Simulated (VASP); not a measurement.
```
CELL_PARAMETERS angstrom
      1.62361    -2.81217     0.00000
      1.62361     2.81217     0.00000
      0.00000     0.00000     5.23784
ATOMIC_POSITIONS crystal
  Zn 0.66667 0.33333 0.50131
  Zn 0.33333 0.66667 0.00131
  O  0.66667 0.33333 0.88069
  O  0.33333 0.66667 0.38069
```

Method: vdW-DF-cx, VASP's PBE PAW potentials (set 64) (plane waves; VASP 6.6.1). Numerical set-up: 520 eV cut-off, 9×9×5 Γ-centred mesh, tetrahedra with Blöchl corrections, potentials Zn O.

The cores are frozen, which limits the accuracy of field gradients.

Q: Give the principal components of the electric field gradient (V/Å²) and the asymmetry η at each nucleus.

A: 
```tsv
atom	Vxx	Vyy	Vzz	η
Zn1	-2.4	-2.4	4.8	0.00
Zn2	-2.4	-2.4	4.8	0.00
O3	0.7	0.7	-1.3	0.01
O4	0.7	0.7	-1.3	0.01
```

The compound is ZnO in the wurtzite structure. Every atom lies on a threefold axis, so η is zero by symmetry, and the 0.01 at oxygen is numerical noise. It was relaxed first.
